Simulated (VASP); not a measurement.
The input files of a VASP run:

File POSCAR:
```
Cu3Sn
1
    4.3236900000     0.0000000000     0.0000000000
    0.0000000000     5.4325200000     0.0000000000
    0.0000000000     0.0000000000     4.7645700000
Cu Sn
6 2
Direct
  0.5000000000   0.0000000000   0.3010000000
  0.0000000000   0.5000000000   0.6990000000
  0.0000000000   0.7505200000   0.1558100000
  0.0000000000   0.2494800000   0.1558100000
  0.5000000000   0.7494800000   0.8441900000
  0.5000000000   0.2505200000   0.8441900000
  0.5000000000   0.5000000000   0.3411800000
  0.0000000000   0.0000000000   0.6588200000
```

File KPOINTS:
```
Automatic mesh
0
Gamma
4 3 4
0 0 0
```

INCAR:
```
# general
SYSTEM        = Cu3Sn
PREC          = Accurate
ENCUT         = 300
LREAL         = .False.   # projection in real space or not
LASPH         = .True.   # aspherical one-centre terms

# electronic loop
EDIFF         = 1E-6   # SCF stop (eV)
NELM          = 100   # most electronic steps
ALGO          = Normal   # blocked Davidson
LMAXMIX       = 4

# smearing
ISMEAR        = -1   # Fermi-Dirac
SIGMA         = 0.1   # width (eV)

# functional
GGA           = PS   # PBEsol
GGA_COMPAT    = .False.

# spin
MAGMOM        = 24*0.0
LSORBIT       = .True.
LNONCOLLINEAR = .True.

# ions
ISIF          = 2   # forces and stress, cell fixed

# output
LWAVE         = .False.
LCHARG        = .False.
LORBIT        = 11
```

POTCAR, in this order: Cu Sn_d (PBE.64 set). Program: vasp_ncl.

**Question.** Translate this PBEsol+SOC calculation to the unnamed code.

**Answer.** One equivalent input (not run):
Unnamed-code input:
```yaml
crystal:
  lattice:
    - [4.3236900, 0.0000000, 0.0000000]
    - [0.0000000, 5.4325200, 0.0000000]
    - [0.0000000, 0.0000000, 4.7645700]
  atoms:
    - { symbol: Cu, position: [0.5000000, 0.0000000, 0.3010000] }
    - { symbol: Cu, position: [0.0000000, 0.5000000, 0.6990000] }
    - { symbol: Cu, position: [0.0000000, 0.7505200, 0.1558100] }
    - { symbol: Cu, position: [0.0000000, 0.2494800, 0.1558100] }
    - { symbol: Cu, position: [0.5000000, 0.7494800, 0.8441900] }
    - { symbol: Cu, position: [0.5000000, 0.2505200, 0.8441900] }
    - { symbol: Sn, position: [0.5000000, 0.5000000, 0.3411800] }
    - { symbol: Sn, position: [0.0000000, 0.0000000, 0.6588200] }
kpoints:
  mp_grid: { grid: [4, 3, 4] }
hamiltonian:
  xc: pbesol
  pseudopotentials: { kind: paw }
magnetization: { noncollinear: true, spin_orbit: true }
scf:
  occupations: { method: fermi_dirac, width: 0.1 }
  max_iter: 100
output: { forces: true, stress: true, eigenvalues: true }
```
Limits of the translation: each code has its own PAW files, so the cut-off isn't converted (ENCUT is set for VASP's; basis.ecutwfc is left out, and the unnamed code then takes the one that its files recommend); the unnamed code stops its SCF on the density residual and VASP on the energy change (EDIFF).

The structure comes from a computed database's Cu3Sn entry (Pmmn); how it stands against other phases isn't given here. The cell was not relaxed at this level. The k-mesh is coarse (spacing up to 0.39 per Å, 2π included), so the numbers may not be converged in it. The run is one of a series of settings (GGA_COMPAT = .FALSE., LNONCOLLINEAR = .TRUE., LSORBIT = .TRUE., MAGMOM = 0.0 0.0 0.0 0.0 0.0 0.0 0.0 0.0 0.0 0.0 0.0 0.0 0.0 0.0 0.0 0.0 0.0 0.0 0.0 0.0 0.0 0.0 0.0 0.0, program vasp_ncl against the base run), some of them coarse on purpose.
